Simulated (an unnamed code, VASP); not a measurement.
## Pd (Pd wire along [100], 24 atoms a period) in two plane-wave programs

One calculation is typed for both programs; each brings its own data sets. How far apart do they land? The structure shown is the end of the unnamed-code relaxation below.

Method: plane waves, with VASP 6.6.1 beside it; PBE, in the unnamed code.

## 1. The structure

The cell holds 24 atoms: 24 Pd. Cell: a = 16.650 Å, b = 16.650 Å, c = 2.754 Å, α = 90.0°, β = 90.0°, γ = 90.0°. Vacuum lies along a and b. The structure's axis is c.

## 2. The unnamed code: relaxation, PBE

The unnamed code runs on its PAW soft_1 files.

This run makes the geometry at which the two programs are then compared.

File input.yaml:

```yaml
crystal:
  lattice:
    - [16.65, 0.0, 0.0]
    - [0.0, 16.65, 0.0]
    - [0.0, 0.0, 3.94]
  atoms:
    - { symbol: Pd, position: [0.204204204, 0.440840841, 0.0] }
    - { symbol: Pd, position: [0.322522523, 0.322522523, 0.0] }
    - { symbol: Pd, position: [0.322522523, 0.559159159, 0.0] }
    - { symbol: Pd, position: [0.440840841, 0.204204204, 0.0] }
    - { symbol: Pd, position: [0.440840841, 0.440840841, 0.0] }
    - { symbol: Pd, position: [0.440840841, 0.677477477, 0.0] }
    - { symbol: Pd, position: [0.559159159, 0.322522523, 0.0] }
    - { symbol: Pd, position: [0.559159159, 0.559159159, 0.0] }
    - { symbol: Pd, position: [0.559159159, 0.795795796, 0.0] }
    - { symbol: Pd, position: [0.677477477, 0.440840841, 0.0] }
    - { symbol: Pd, position: [0.677477477, 0.677477477, 0.0] }
    - { symbol: Pd, position: [0.795795796, 0.559159159, 0.0] }
    - { symbol: Pd, position: [0.204204204, 0.559159159, 0.5] }
    - { symbol: Pd, position: [0.322522523, 0.440840841, 0.5] }
    - { symbol: Pd, position: [0.322522523, 0.677477477, 0.5] }
    - { symbol: Pd, position: [0.440840841, 0.322522523, 0.5] }
    - { symbol: Pd, position: [0.440840841, 0.559159159, 0.5] }
    - { symbol: Pd, position: [0.440840841, 0.795795796, 0.5] }
    - { symbol: Pd, position: [0.559159159, 0.204204204, 0.5] }
    - { symbol: Pd, position: [0.559159159, 0.440840841, 0.5] }
    - { symbol: Pd, position: [0.559159159, 0.677477477, 0.5] }
    - { symbol: Pd, position: [0.677477477, 0.322522523, 0.5] }
    - { symbol: Pd, position: [0.677477477, 0.559159159, 0.5] }
    - { symbol: Pd, position: [0.795795796, 0.440840841, 0.5] }
kpoints:
  mp_grid: { grid: [1, 1, 21] }
scf:
  occupations: { method: fermi_dirac, width: 0.05 }
hamiltonian:
  xc: pbe
  pseudopotentials: { kind: paw, paw: { folder: soft_1 } }
relax:
  cell: { fix: [a, b, alpha, beta, gamma] }
  max_steps: 45
  f_tol: 0.03
```

The run is started by

```console
$ dft run input.yaml --threads 4 --pin off --max-ram 16384MiB --backend cpu --events-out ev --progress --plain --runs-dir out
```

Numbers of over 12 decimals in the logs are rounded to 6 here.

Output:

```text
Engine: dft, aarch64-unknown-linux-gnu
Pseudopotentials: kind: paw
Pseudopotential: Pd, paw, valence charge 18, recommended cutoff 420 eV (normal), soft_1/Pd.paw
Functional definition: PBE
  parameter kappa = 0.804
  parameter beta = 0.066725
  exchange = pbe_x(kappa = kappa, mu = beta*pi^2/3)
  correlation = pbe_c(beta = beta)
Crystal: 24 atoms, lattice volume = 1092.257 Å³
Basis set: ecut = 420 eV, 21477 PW (Γ), exchange–correlation on 240×240×54 points (8 copies of the dense FFT grid, shifted against one another)
Bands: 260, of which v1, the nominal top of the filled ones, is band 216 counted from 1 (215 counted from 0)
Symmetry: 16 space group operations
Space group: P42/mcm (ITA 132), of the structure as read, at distance tolerance 1.0e-4 Å
k-points: 11 of 21
Non-local potential: Pd, projectors of the file, l = 0: 2, l = 1: 2, l = 2: 2, l = 3: 1
PAW form: soft (Blöchl's): semilocal exchange-correlation on the pseudo side does not see the compensation charge
PAW one-centre angular grid: Pd, 590 points (default); XC on 64 Gauss nodes
Initial density: superposition of atomic densities (neutral atoms: chi_scale 0, normalization atom)
Initial wavefunctions: pseudopotential atomic-orbital guess
Functional: x = pbe(κ = 0.804, μ = 0.219515), c = pbe(β = 0.066725)
SCF iter   1: F=—  HF=-167357.063543 eV  |F-HF|=—  |Δ(HF+E_count)|=         —  Δρ=9.36e-2  dr2=1.50e2  ethr=3.10e-3  ⟨swp⟩=6.2  Hψ=10356  notcnv=0  defer=135
preconditioner: auto → LDOS  [metal: Δε(μ)=0.015 eV  Ē_g=5.187 eV  σ=0.050 eV  W_gap=0.07  n_scr=258 (ndim 8)  ℏωp=17.4 eV  f_vac=0.588  D(μ)=48.99/eV (n_scr^D=418)  β→1.0]
SCF iter   2: F=—  HF=-167366.807675 eV  |F-HF|=—  |Δ(HF+E_count)|=    9.74e0  Δρ=1.08e-1  dr2=1.21e2  ethr=3.10e-3  ⟨swp⟩=3.8  Hψ=7406  notcnv=0  defer=290
SCF iter   3: F=—  HF=-167335.144705 eV  |F-HF|=—  |Δ(HF+E_count)|=    3.17e1  Δρ=1.82e-2  dr2=7.44e0  ethr=3.10e-3  ⟨swp⟩=3.5  Hψ=6321  notcnv=0  defer=351
SCF iter   4: F=—  HF=-167334.726208 eV  |F-HF|=—  |Δ(HF+E_count)|=   4.18e-1  Δρ=4.14e-3  dr2=1.55e0  ethr=1.72e-3  ⟨swp⟩=3.1  Hψ=4510  notcnv=0  defer=299
SCF iter   5: F=—  HF=-167334.634282 eV  |F-HF|=—  |Δ(HF+E_count)|=   9.19e-2  Δρ=2.83e-3  dr2=1.20e-1  ethr=3.60e-4  ⟨swp⟩=2.1  Hψ=3850  notcnv=0  defer=299
SCF iter   6: F=—  HF=-167334.624886 eV  |F-HF|=—  |Δ(HF+E_count)|=   9.40e-3  Δρ=1.03e-3  dr2=2.57e-2  ethr=2.79e-5  ⟨swp⟩=2.0  Hψ=3930  notcnv=0  defer=299
SCF iter   7: F=—  HF=-167334.624587 eV  |F-HF|=—  |Δ(HF+E_count)|=   2.99e-4  Δρ=5.99e-4  dr2=8.07e-3  ethr=5.96e-6  ⟨swp⟩=2.2  Hψ=3413  notcnv=0  defer=299
SCF iter   8: F=—  HF=-167334.624421 eV  |F-HF|=—  |Δ(HF+E_count)|=   1.66e-4  Δρ=3.11e-4  dr2=1.78e-3  ethr=1.87e-6  ⟨swp⟩=2.0  Hψ=3452  notcnv=0  defer=299
SCF iter   9: F=—  HF=-167334.624323 eV  |F-HF|=—  |Δ(HF+E_count)|=   9.76e-5  Δρ=1.24e-4  dr2=4.02e-4  ethr=4.12e-7  ⟨swp⟩=2.0  Hψ=3411  notcnv=0  defer=299
SCF iter  10: F=—  HF=-167334.624366 eV  |F-HF|=—  |Δ(HF+E_count)|=   4.31e-5  Δρ=6.71e-5  dr2=1.05e-4  ethr=9.29e-8  ⟨swp⟩=1.8  Hψ=2720  notcnv=0  defer=299
SCF iter  11: F=—  HF=-167334.624369 eV  |F-HF|=—  |Δ(HF+E_count)|=   2.79e-6  Δρ=2.58e-5  dr2=1.73e-5  ethr=2.43e-8  ⟨swp⟩=2.0  Hψ=2945  notcnv=0  defer=299
SCF iter  12: F=—  HF=-167334.624753 eV  |F-HF|=—  |Δ(HF+E_count)|=   3.84e-4  Δρ=9.52e-6  dr2=2.33e-6  ethr=4.01e-9  ⟨swp⟩=2.0  Hψ=4108  notcnv=0  defer=299
SCF iter  13: F=—  HF=-167334.624753 eV  |F-HF|=—  |Δ(HF+E_count)|=   3.95e-7  Δρ=5.13e-6  dr2=7.53e-7  ethr=5.40e-10  ⟨swp⟩=1.9  Hψ=3467  notcnv=0  defer=299
SCF iter  14: F=—  HF=-167334.624753 eV  |F-HF|=—  |Δ(HF+E_count)|=   3.07e-8  Δρ=3.21e-6  dr2=2.55e-7  ethr=1.74e-10  ⟨swp⟩=2.0  Hψ=3571  notcnv=0  defer=299
SCF iter  15: F=-167334.624753 eV  HF=-167334.624753 eV  |F-HF|=4.15e-8  |Δ(HF+E_count)|=   7.33e-9  Δρ=1.62e-6  dr2=7.58e-8  ethr=2.31e-11  ⟨swp⟩=4.0  Hψ=8492  notcnv=0
SCF 1 converged in 15 iterations: F = -167334.624753 eV  dr2 = 7.58e-8
  greatest PAW one-centre occupation: 0.999 electrons in one spin orbital (limit 2), on the Pd atom at site 23 (counted from 0), in its partial waves of l = 0
relax step   1: F+E_penalty+E_count = -167334.62475302 eV  Δ(F+E_penalty+E_count) = +0.000e0 eV  max|allowed force component| = 5.748e-1 eV/Å  Δτ_max = 0.0000 Å  P = -2.057 GPa  Ω = 1092.257 Å³  fix = [a, b, alpha, beta, gamma]  reactions: a -1.798, b -1.798 GPa  (15 SCF iters, dr2 threshold 1.00e-7 eV, accepted)
[...]
relax step  13: F+E_penalty+E_count = -167337.18836161 eV  Δ(F+E_penalty+E_count) = -4.461e-4 eV  max|allowed force component| = 4.787e-3 eV/Å  Δτ_max = 0.0040 Å  P = -0.219 GPa  Ω = 763.337 Å³  energy of the carried Pulay correction = +4.446e-2 eV  fix = [a, b, alpha, beta, gamma]  reactions: a -0.324, b -0.324 GPa  (10 SCF iters, dr2 threshold 8.13e-9 eV, accepted)
[...]
relax step  14: F+E_penalty+E_count = -167337.15611290 eV  Δ(F+E_penalty+E_count) = +3.225e-2 eV  max|allowed force component| = 6.009e-3 eV/Å  Δτ_max = 0.0000 Å  P = -0.210 GPa  Ω = 763.337 Å³  fix = [a, b, alpha, beta, gamma]  reactions: a -0.311, b -0.311 GPa  stress off target by 8.10e-3 GPa on what of the cell is left free  SCF on the basis re-selected at this cell (its energy is not comparable with the rows above)  (8 SCF iters)
basis re-selected at this cell: Δ(F+E_penalty+E_count) = +3.225e-2 eV, ΔP = +0.009 GPa vs the last step (what re-selecting the basis moved, of the pressure what is left beyond the Pulay correction that the steps carried, after the strain that the cell walked since its last selection, with what the two solves' SCF thresholds leave and, on support functions, any second-order correction that the steps lacked; it is no measure of the basis error at this ecutwfc). The dense FFT grid was sized anew with the basis: this SCF ran on 120×120×20 points, the steps before it on 120×120×27, so part of this shift can come from that change (see relax.cell in the input reference). [rest of the remark cut]
SCF converged after 8 iterations
Free energy (F): -167337.156113 eV
Harris-Foulkes:  -167337.156113 eV  (|F-HF|=1.16e-10)
Internal energy: -167336.736829 eV  (E = F + TS)
E sigma→0 (E₀):  -167336.946471 eV
Entropy (-TS):   -0.419284 eV (-17.470 meV/atom)
Fermi energy:    6.464874 eV
--- Per-component energies (eV) ---
  E_band       = -8885.207110
  E_kinetic    = 10768.477175
  E_local      = -299367.196051  (includes V_loc(G=0)·N_el)
  E_nonlocal   = 8911.940952
  E_hartree    = 142620.527693
  E_xc         = -3304.173296
  E_vxc        = -4175.256128  (∫ρ·V_xc dr)
  E_paw        = -91475.438267  (= ΣΔE_a)
  E_vpaw       = -10264.231180  (= ΣTr[D̂ρ^β])
  E_aug_tail   = 0.005558  (compensation charges beyond the density's cutoff)
  E_ewald      = 64509.119406
  E_smearing   = -0.419284  (= −TS)
  E_closure    = -0.000000  (closes the sum)
  Σ components = -167337.156113   (vs F -167337.156113, Δ=0.00e0)
--- Forces (eV/Å), atoms counted from 1 ---
  atom   1  Pd     0.00244154    -0.00600911     0.00000000
  atom   2  Pd    -0.00284062    -0.00284062    -0.00000000
  atom   3  Pd    -0.00346943    -0.00195883    -0.00000000
  atom   4  Pd    -0.00600911     0.00244154    -0.00000000
  atom   5  Pd    -0.00450182    -0.00450182    -0.00000000
  atom   6  Pd     0.00195883     0.00346943     0.00000000
  atom   7  Pd    -0.00195883    -0.00346943    -0.00000000
  atom   8  Pd     0.00450182     0.00450182     0.00000000
  atom   9  Pd     0.00600911    -0.00244154     0.00000000
  atom  10  Pd     0.00346943     0.00195883     0.00000000
  atom  11  Pd     0.00284062     0.00284062     0.00000000
  atom  12  Pd    -0.00244154     0.00600911    -0.00000000
  atom  13  Pd     0.00244154     0.00600911     0.00000000
  atom  14  Pd    -0.00346943     0.00195883    -0.00000000
  atom  15  Pd    -0.00284062     0.00284062    -0.00000000
  atom  16  Pd     0.00195883    -0.00346943     0.00000000
  atom  17  Pd    -0.00450182     0.00450182    -0.00000000
  atom  18  Pd    -0.00600911    -0.00244154    -0.00000000
  atom  19  Pd     0.00600911     0.00244154     0.00000000
  atom  20  Pd     0.00450182    -0.00450182     0.00000000
  atom  21  Pd    -0.00195883     0.00346943    -0.00000000
  atom  22  Pd     0.00284062    -0.00284062     0.00000000
  atom  23  Pd     0.00346943    -0.00195883     0.00000000
  atom  24  Pd    -0.00244154    -0.00600911    -0.00000000
  max |Σ_I F_I| component: 8.67e-19 eV/Å
--- Stress (GPa, compression-positive) ---
       -0.311447      -0.000000      -0.000000
       -0.000000      -0.311447       0.000000
       -0.000000       0.000000      -0.008104
  P = ⅓ Tr σ = -0.2103 GPa (-2.103 kbar)
--- Relaxed structure (13 steps of the walk, 13 accepted, 1 SCFs on fresh bases) ---
  F+E_penalty+E_count = -167337.15611290 eV   max|allowed force component| = 6.009e-3 eV/Å   (the final SCF, on the basis selected at the relaxed cell)
  cell:  # Å, volume = 763.3368 Å³
    - [16.65, 0, 0]
    - [0, 16.65, 0]
    - [0, 0, 2.753517]
  atoms:
    - { symbol: Pd, position: [0.153736, 0.428917, 0] }
    - { symbol: Pd, position: [0.287533, 0.287533, 0] }
    - { symbol: Pd, position: [0.291690, 0.571051, 0] }
    - { symbol: Pd, position: [0.428917, 0.153736, 0] }
    - { symbol: Pd, position: [0.430305, 0.430305, 0] }
    - { symbol: Pd, position: [0.428949, 0.708310, 0] }
    - { symbol: Pd, position: [0.571051, 0.291690, 0] }
    - { symbol: Pd, position: [0.569695, 0.569695, 0] }
    - { symbol: Pd, position: [0.571083, 0.846264, 0] }
    - { symbol: Pd, position: [0.708310, 0.428949, 0] }
    - { symbol: Pd, position: [0.712467, 0.712467, 0] }
    - { symbol: Pd, position: [0.846264, 0.571083, 0] }
    - { symbol: Pd, position: [0.153736, 0.571083, 0.5] }
    - { symbol: Pd, position: [0.291690, 0.428949, 0.5] }
    - { symbol: Pd, position: [0.287533, 0.712467, 0.5] }
    - { symbol: Pd, position: [0.428949, 0.291690, 0.5] }
    - { symbol: Pd, position: [0.430305, 0.569695, 0.5] }
    - { symbol: Pd, position: [0.428917, 0.846264, 0.5] }
    - { symbol: Pd, position: [0.571083, 0.153736, 0.5] }
    - { symbol: Pd, position: [0.569695, 0.430305, 0.5] }
    - { symbol: Pd, position: [0.571051, 0.708310, 0.5] }
    - { symbol: Pd, position: [0.712467, 0.287533, 0.5] }
    - { symbol: Pd, position: [0.708310, 0.571051, 0.5] }
    - { symbol: Pd, position: [0.846264, 0.428917, 0.5] }
```

It took 22 min on 4 threads of Arm Neoverse V1, shared host; peak memory 5.5 GiB.

Reading the cycles: dr2 is the Hartree energy of the density residual (eV), the measure of convergence; HF is the Harris–Foulkes estimate of the energy, which meets the free energy F at convergence.

[end of part 1 of 2]

[Lines on the potential files, build, host, timing and source positions are cut from VASP's logs without a mark.]

[Logs are printed without paths, hosts, clocks, repeated set-up lines and the standing remarks that a program may print on its own settings, such as how far it seeks lower states.]

[Hosts, paths, dates, database ids (printed as entryN), source tags and the programs' standing remarks are cut or masked in the printed files.]

[VASP runs that did not converge can be left out without a line of their own.]
